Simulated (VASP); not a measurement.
# KBr (P6_3/mmc) in VASP: a series of runs

The runs below take KBr through single point, relaxation of cell and atoms, with LDA.

All numbers are computed with VASP 6.6.1; they aren't measurements. Logs are shortened: lines on timing, memory, paths and dates and some standing lists are left out, and cuts for length are marked.

## 1. The cell of the first run

Symmetry: P6_3/mmc, No. 194, hexagonal system. Conventional cell: a = 5.423 Å, b = 5.423 Å, c = 6.324 Å, α = 90.00°, β = 90.00°, γ = 120.00°. K (site symmetry -6m2) has 5 Br at 3.13 to 3.16 Å within 4.1 Å. Within 4.1 Å of Br (site symmetry -6m2) lie 5 K at 3.13 to 3.16 Å.

## 2. Single point, LDA

Contents of INCAR:

```
PREC     = Accurate       # precision mode
ENCUT    = 520            # plane-wave cutoff, eV
EDIFF    = 1E-7           # SCF threshold, eV
ISMEAR   = 0              # smearing method
SIGMA    = 0.02           # smearing width, eV
LREAL    = False          # projectors in reciprocal space
LASPH    = True           # aspherical terms in the spheres
NELM     = 60             # most SCF steps
ALGO     = Normal         # electronic algorithm
ISIF     = 2              # what is computed and relaxed
LWAVE    = False          # write WAVECAR
LCHARG   = False          # write CHGCAR
GGA      = CA             # functional
NBANDS   = 24             # bands
```

Contents of KPOINTS:

```
Automatic mesh
0
Gamma
  6 6 4
```

Contents of POSCAR:

```
KBr
1.0
    5.4228655937     -0.0000030534      0.0000000000
   -2.7114301525      4.6963408921      0.0000000000
    0.0000000000      0.0000000000      6.3238520030
K Br
2 2
Direct
    0.3333333333      0.6666666667     -0.0625000000
    0.6666666667      0.3333333333      0.4375000000
    0.3333333333      0.6666666667      0.4375000000
    0.6666666667      0.3333333333      0.9375000000
```

Potentials or basis: VASP PAW LDA potentials, release 64 (K_sv, Br).

On the command line:

```console
> cat potpaw_LDA.64/K_sv/POTCAR potpaw_LDA.64/Br/POTCAR > POTCAR
> mpirun -np 1 vasp_std > vasp.out
```

OUTCAR:

```text
PREC = Accurate
   ENCUT = 520
   EDIFF = 1E-7
   ISMEAR = 0
   LREAL = False
   LASPH = True
   NELM = 60
   ISIF = 2
   GGA = CA

 ion  position               nearest neighbor table
   1  0.333  0.667  0.938-   4 3.13   4 3.13   4 3.13   3 3.16   3 3.16
   2  0.667  0.333  0.438-   3 3.13   3 3.13   3 3.13   4 3.16   4 3.16
   3  0.333  0.667  0.438-   2 3.13   2 3.13   2 3.13   1 3.16   1 3.16
   4  0.667  0.333  0.938-   1 3.13   1 3.13   1 3.13   2 3.16   2 3.16

  LATTYP: Found a hexagonal cell.
 ALAT       =     5.4228655937
 C/A-ratio  =     1.1661458123

  Lattice vectors:

 A1 = (   5.4228655937,  -0.0000030534,   0.0000000000)
 A2 = (  -2.7114301525,   4.6963408921,   0.0000000000)
 A3 = (   0.0000000000,   0.0000000000,   6.3238520030)

Analysis of symmetry for initial positions (statically):
=====================================================================
 Subroutine PRICEL returns:
 Original cell was already a primitive cell.

 Routine SETGRP: Setting up the symmetry group for a
 hexagonal supercell.

 Subroutine GETGRP returns: Found 24 space group operations
 (whereof  6 operations were pure point group operations)
 out of a pool of 24 trial point group operations.

The static configuration has the point symmetry C_3v.
 The point group associated with its full space group is D_6h.

Analysis of symmetry for dynamics (positions and initial velocities):
=====================================================================
 Subroutine PRICEL returns:
 Original cell was already a primitive cell.

 Routine SETGRP: Setting up the symmetry group for a
 hexagonal supercell.

 Subroutine GETGRP returns: Found 24 space group operations
 (whereof  6 operations were pure point group operations)
 out of a pool of 24 trial point group operations.

The dynamic configuration has the point symmetry C_3v.
 The point group associated with its full space group is D_6h.

 Subroutine INISYM returns: Found 24 space group operations
 (whereof  6 operations are pure point group operations),
 and found     1 'primitive' translations

----------------------------------------------------------------------------------------

                                     Primitive cell

  volume of cell :     161.0534

  direct lattice vectors                    reciprocal lattice vectors
     5.422865594 -0.000003053  0.000000000     0.184404409  0.106465797  0.000000000
    -2.711430153  4.696340892  0.000000000     0.000000120  0.212931801  0.000000000
     0.000000000  0.000000000  6.323852003     0.000000000  0.000000000  0.158131468

  length of vectors
     5.422865594  5.422865594  6.323852003     0.212931801  0.212931801  0.158131468

  position of ions in fractional coordinates (direct lattice)
     0.333333333  0.666666667  0.937500000
     0.666666667  0.333333333  0.437500000
     0.333333333  0.666666667  0.437500000
     0.666666667  0.333333333  0.937500000

  ion indices of the primitive-cell ions
   primitive index   ion index
                 1           1
                 2           2
                 3           3
                 4           4

----------------------------------------------------------------------------------------

 KPOINTS: Automatic mesh

Automatic generation of k-mesh.
 Grid dimensions read from file:
 generate k-points for:    6    6    4

 Generating k-lattice:

  Cartesian coordinates                     Fractional coordinates (reciprocal lattice)
     0.030734068  0.017744299  0.000000000     0.166666667  0.000000000  0.000000000
     0.000000020  0.035488634  0.000000000     0.000000000  0.166666667  0.000000000
     0.000000000  0.000000000  0.039532867     0.000000000  0.000000000  0.250000000

  Length of vectors
     0.035488634  0.035488634  0.039532867

  Shift w.r.t. Gamma in fractional coordinates (k-lattice)
     0.000000000  0.000000000  0.000000000

 Subroutine IBZKPT returns following result:
 ===========================================

 Found     21 irreducible k-points:

 Following reciprocal coordinates:
            Coordinates               Weight
  0.000000  0.000000  0.000000      1.000000
  0.166667  0.000000  0.000000      6.000000
  0.333333 -0.000000  0.000000      6.000000
  0.500000  0.000000  0.000000      3.000000
  0.166667  0.166667  0.000000      6.000000
  0.333333  0.166667  0.000000     12.000000
[... 13 lines left out ...]
  0.333333  0.166667  0.500000     12.000000
  0.333333  0.333333  0.500000      2.000000
   k-points           NKPTS =     21   k-points in BZ     NKDIM =     21   number of bands    NBANDS=     24
   number of dos      NEDOS =    301   number of ions     NIONS =      4
   total plane-waves  NPLWV =  76800
   dimension x,y,z NGX =    40 NGY =   40 NGZ =   48
   dimension x,y,z NGXF=    80 NGYF=   80 NGZF=   96
   ions per type =               2   2
   NGX,Y,Z   is equivalent  to a cutoff of  12.26, 12.26, 12.62 a.u.
   NGXF,Y,Z  is equivalent  to a cutoff of  24.53, 24.53, 25.24 a.u.
 SYSTEM =  unknown system
   PREC   = accura    normal or accurate (medium, high low for compatibility)
   ISTART =      0    job   : 0-new  1-cont  2-samecut
   ICHARG =      2    charge: 1-file 2-atom 10-const
   ISPIN  =      1    spin polarized calculation?
   LNONCOLLINEAR =      F non collinear calculations
   LSORBIT =      F    spin-orbit coupling
   LASPH  =      T    aspherical Exc in radial PAW
   ENCUT  =  520.0 eV  38.22 Ry    6.18 a.u.  10.08 10.08 11.76*2*pi/ulx,y,z
   NELM   =     60;   NELMIN=  2; NELMDL= -5     # of ELM steps
   EDIFF  = 0.1E-06   stopping-criterion for ELM
   LREAL  =      F    real-space projection
   EDIFFG = 0.1E-05   stopping-criterion for IOM
   NSW    =      0    number of steps for IOM
   IBRION =     -1    ionic relax: 0-MD 1-quasi-New 2-CG
   NFREE  =      0    steps in history (QN), initial steepest desc. (CG)
   ISIF   =      2    stress and relaxation
   ISYM   =      2    0-nonsym 1-usesym 2-fastsym
   POTIM  = 0.5000    time-step for ionic-motion
   TEBEG  =    0.0;   TEEND  =   0.0 temperature during run
   PSTRESS=    0.0 pullay stress
   NELECT =      32.0000    total number of electrons
   NUPDOWN=      -1.0000    fix difference up-down
   EMIN   =  10.00;   EMAX   =-10.00  energy-range for DOS
   EFERMI =   0.00;   METHOD = LEGACY
   ISMEAR =     0;   SIGMA  =   0.02  broadening in eV -4-tet -1-fermi 0-gaus
   EFERMI_NEDOS =   21; number of points for ismear=-14 and -15
   IALGO  =     38    algorithm
   IMIX   =      4    mixing-type and parameters
     AMIX     =   0.40;   BMIX     =  1.00
     AMIX_MAG =   1.60;   BMIX_MAG =  1.00
  volume/ion in A,a.u.               =      40.26       271.71
  Fermi-wavevector in a.u.,A,eV,Ry     =   0.955289  1.805235 12.416367  0.912577
  Thomas-Fermi vector in A             =   2.084113
   LORBIT       =      0    0 simple, 1 ext, 2 COOP (PROOUT), +10 PAW based schemes
   GGA     = CA    functional components
   LHFCALC =     F    Hartree Fock is set to
   AEXX    =    0.0000 exact exchange contribution
   IVDW    =     0    specifies the selected vdW correction
   LEPSILON=     F    determine dielectric tensor
   LRPA    =     F    only Hartree local field effects (RPA)
 non-spin polarized calculation
 Gauss-broadening in eV      SIGMA  =   0.02
  energy-cutoff  :      520.00
  volume of cell :      161.05
 maximum number of plane-waves:      4374
   NGX = 21   NGY = 21   NGZ = 23

 number of electron      32.0000001 magnetization

 Free energy of the ion-electron system (eV)
  ---------------------------------------------------
  ext. energy  EPLUGINS =         0.00000000
  ---------------------------------------------------
  free energy    TOTEN  =       -13.35072737 eV

  energy without entropy =      -13.35072737  energy(sigma->0) =      -13.35072737

 E-fermi :  -2.1863     XC(G=0):  -7.2249

 val. band max:       -2.3379212316   @ k =   0.0000   0.0000   0.0000
 cond. band min:       1.6621881409   @ k =   0.0000   0.0000   0.0000
 fundamental gap:      4.0001093724
 Fermi energy:        -2.1863359884

 k-point     1 :       0.0000    0.0000    0.0000
  band No.  band energies     occupation
      1     -29.6969      2.00000
      2     -29.6842      2.00000
      3     -14.7257      2.00000
      4     -14.6143      2.00000
      5     -13.5490      2.00000
      6     -13.4976      2.00000
[... 16 lines left out ...]
     23       5.9194      0.00000
     24       6.6177      0.00000

 k-point     2 :       0.1667    0.0000    0.0000
  band No.  band energies     occupation
      1     -29.6959      2.00000
      2     -29.6847      2.00000
      3     -14.7607      2.00000
      4     -14.6685      2.00000
      5     -13.5407      2.00000
      6     -13.5022      2.00000
[... 16 lines left out ...]
     23       6.0327      0.00000
     24       6.0530      0.00000

 k-point     3 :       0.3333   -0.0000    0.0000
  band No.  band energies     occupation
      1     -29.6935      2.00000
      2     -29.6861      2.00000
      3     -14.8205      2.00000
      4     -14.7669      2.00000
      5     -13.5196      2.00000
      6     -13.5108      2.00000
[... 16 lines left out ...]
     23       6.0013      0.00000
     24       6.2933      0.00000

 k-point     4 :       0.5000    0.0000    0.0000
  band No.  band energies     occupation
      1     -29.6917      2.00000
      2     -29.6874      2.00000
      3     -14.8430      2.00000
      4     -14.8158      2.00000
      5     -13.5150      2.00000
      6     -13.5031      2.00000
[... 16 lines left out ...]
     23       6.0523      0.00000
     24       6.6262      0.00000

 k-point     5 :       0.1667    0.1667    0.0000
  band No.  band energies     occupation
      1     -29.6941      2.00000
      2     -29.6857      2.00000
      3     -14.8069      2.00000
      4     -14.7428      2.00000
      5     -13.5257      2.00000
      6     -13.5111      2.00000
[... 16 lines left out ...]
     23       6.1178      0.00000
     24       6.1258      0.00000

 k-point     6 :       0.3333    0.1667    0.0000
  band No.  band energies     occupation
      1     -29.6917      2.00000
      2     -29.6874      2.00000
      3     -14.8435      2.00000
      4     -14.8145      2.00000
      5     -13.5211      2.00000
      6     -13.5031      2.00000
[... 16 lines left out ...]
     23       6.1975      0.00000
     24       6.3031      0.00000
[... 298 lines left out ...]
 k-point    18 :       0.5000    0.0000    0.5000
  band No.  band energies     occupation
      1     -29.6894      2.00000
      2     -29.6894      2.00000
      3     -14.9435      2.00000
      4     -14.9435      2.00000
      5     -13.4808      2.00000
      6     -13.4808      2.00000
[... 16 lines left out ...]
     23       6.2019      0.00000
     24       6.2019      0.00000

 k-point    19 :       0.1667    0.1667    0.5000
  band No.  band energies     occupation
      1     -29.6898      2.00000
      2     -29.6898      2.00000
      3     -14.8970      2.00000
      4     -14.8970      2.00000
      5     -13.4791      2.00000
      6     -13.4791      2.00000
[... 16 lines left out ...]
     23       6.3528      0.00000
     24       6.3528      0.00000

 k-point    20 :       0.3333    0.1667    0.5000
  band No.  band energies     occupation
      1     -29.6894      2.00000
      2     -29.6894      2.00000
      3     -14.9432      2.00000
      4     -14.9432      2.00000
      5     -13.4851      2.00000
      6     -13.4851      2.00000
[... 16 lines left out ...]
     23       6.2604      0.00000
     24       6.2604      0.00000

 k-point    21 :       0.3333    0.3333    0.5000
  band No.  band energies     occupation
      1     -29.6893      2.00000
      2     -29.6893      2.00000
      3     -14.9576      2.00000
      4     -14.9576      2.00000
      5     -13.4902      2.00000
      6     -13.4902      2.00000
[... 16 lines left out ...]
     23       6.4613      0.00000
     24       6.4613      0.00000

------------------------ aborting loop because EDIFF is reached ----------------------------------------

  FORCE on cell =-STRESS in cart. coord.  units (eV):
  Direction    XX          YY          ZZ          XY          YZ          ZX
  --------------------------------------------------------------------------------------
  -------------------------------------------------------------------------------------
  Total        0.0702133      0.0702133      0.0668210      0.0000000     -0.0000000      0.0000000
  in kB        0.6984894      0.6984894      0.6647429      0.0000000     -0.0000000      0.0000000
  external PRESSURE =       0.6872406 kB  Pullay stress =       0.0000000 kB

 VOLUME and BASIS-vectors are now :
 -----------------------------------------------------------------------------
  energy-cutoff  :      520.00
  volume of cell :      161.05
      direct lattice vectors                 reciprocal lattice vectors
     5.422865594 -0.000003053  0.000000000     0.184404409  0.106465797  0.000000000
    -2.711430153  4.696340892  0.000000000     0.000000120  0.212931801  0.000000000
     0.000000000  0.000000000  6.323852003     0.000000000  0.000000000  0.158131468

 POSITION                                       TOTAL-FORCE (eV/Angst)
 -----------------------------------------------------------------------------------
      0.00000      3.13089      5.92861        -0.000000      0.000000     -0.000000
      2.71143      1.56544      2.76669         0.000000     -0.000000     -0.000000
      0.00000      3.13089      2.76669         0.000000     -0.000000      0.000000
      2.71143      1.56544      5.92861        -0.000000      0.000000     -0.000000
 -----------------------------------------------------------------------------------
    total drift:                               -0.000000      0.000000      0.000000

  FREE ENERGIE OF THE ION-ELECTRON SYSTEM (eV)
  ---------------------------------------------------
  free  energy   TOTEN  =       -13.3507273659 eV

  energy  without entropy=      -13.3507273659  energy(sigma->0) =      -13.35072737
```

It took 77 s on 1 thread of Intel Xeon Platinum 8488C (Sapphire Rapids), shared host; peak memory 0.24 GiB.

What came out:

```yaml
Free_energy: -13.3507 eV
Pressure: 0.1 GPa
Band_gap_on_the_k_mesh: 4.00 eV
```

Levels at points of the mesh, in eV from the valence-band top:
```csv
k point,band 14,band 15,band 16,band 17,band 18,band 19
"(0.00, 0.00, 0.00)",-0.39,-0.39,0.00,4.00,7.09,7.15
"(0.50, 0.00, 0.00)",-0.56,-0.31,-0.19,5.78,6.41,6.51
"(0.00, 0.00, 0.50)",-0.53,-0.53,-0.53,5.36,5.36,8.34
"(0.50, 0.00, 0.50)",-0.44,-0.38,-0.38,6.07,6.07,8.02
```

## 3. Relaxation of cell and atoms, LDA

Contents of INCAR:

```
SYSTEM = KBr
ALGO = Normal
EDIFF = 1E-6
EDIFFG = -0.005
ENCUT = 600
IBRION = 2
ISIF = 3
ISMEAR = 0
LASPH = .TRUE.
LCHARG = .FALSE.
LREAL = .FALSE.
LWAVE = .FALSE.
NELM = 60
NSW = 100
PREC = Accurate
SIGMA = 0.02
```

Contents of KPOINTS:

```
k-points
0
G
  6 6 4
  0 0 0
```

Contents of POSCAR:

```
KBr
1.0
    5.4228655937     -0.0000030534      0.0000000000
   -2.7114301525      4.6963408921      0.0000000000
    0.0000000000      0.0000000000      6.3238520030
K Br
2 2
Direct
    0.3333333333      0.6666666667     -0.0625067647
    0.6666666667      0.3333333333      0.4374932353
    0.3333333333      0.6666666667      0.4375067647
    0.6666666667      0.3333333333      0.9375067647
```

Potentials or basis: VASP PAW LDA potentials, release 64 (K_sv, Br).

On the command line:

```console
> cat potpaw_LDA.64/K_sv/POTCAR potpaw_LDA.64/Br/POTCAR > POTCAR
> mpirun -np 1 vasp_std > vasp.out
```

Wall time 3.5 min (1 thread of Intel Xeon Platinum 8488C (Sapphire Rapids), shared host); peak memory 0.32 GiB.

It converged, with:

```yaml
Free_energy: -13.3511 eV
Relaxed_volume: 40.48 Å³/atom
Relaxed_cell: a = 5.433 Å, b = 5.433 Å, c = 6.335 Å, α = 90.00°, β = 90.00°, γ = 120.00°
Space_group_after_relaxing_to_0.1_Å: P6_3/mmc (No. 194)
Energy_gained_by_relaxing: 0.1 meV/atom
Ionic_steps: 3
Pressure_after_relaxing: 0.0 GPa
Band_gap_on_the_k_mesh: 3.99 eV
```

The path:
| step | energy change (eV) | largest force (eV/Å) | pressure (GPa) | volume (Å³) |
| --- | --- | --- | --- | --- |
| 1 | 0.0000 | 0.0001 | 0.08 | 161.05 |
| 2 | -0.0002 | 0.0001 | 0.04 | 161.51 |
| 3 | -0.0002 | 0.0001 | 0.00 | 161.92 |

Final structure:
```cif
data_structure
_symmetry_space_group_name_H-M 'P 1'
_symmetry_Int_Tables_number 1
_cell_length_a 5.4327
_cell_length_b 5.4327
_cell_length_c 6.3348
_cell_angle_alpha 90.000
_cell_angle_beta 90.000
_cell_angle_gamma 120.000
_cell_volume 161.92
loop_
_atom_site_label
_atom_site_type_symbol
_atom_site_fract_x
_atom_site_fract_y
_atom_site_fract_z
_atom_site_occupancy
K1 K 0.33333 0.66667 0.93749 1
K2 K 0.66667 0.33333 0.43749 1
Br1 Br 0.33333 0.66667 0.43751 1
Br2 Br 0.66667 0.33333 0.93751 1
```

Levels at points of the mesh, in eV from the valence-band top:
```
           k point  band 14  band 15  band 16  band 17  band 18  band 19
(0.00, 0.00, 0.00)    -0.39    -0.39     0.00     3.99     7.07     7.16
(0.50, 0.00, 0.00)    -0.55    -0.31    -0.19     5.78     6.41     6.49
(0.00, 0.00, 0.50)    -0.52    -0.52    -0.52     5.35     5.35     8.33
(0.50, 0.00, 0.50)    -0.44    -0.38    -0.38     6.06     6.06     8.00
```

A k mesh can miss the band edges.
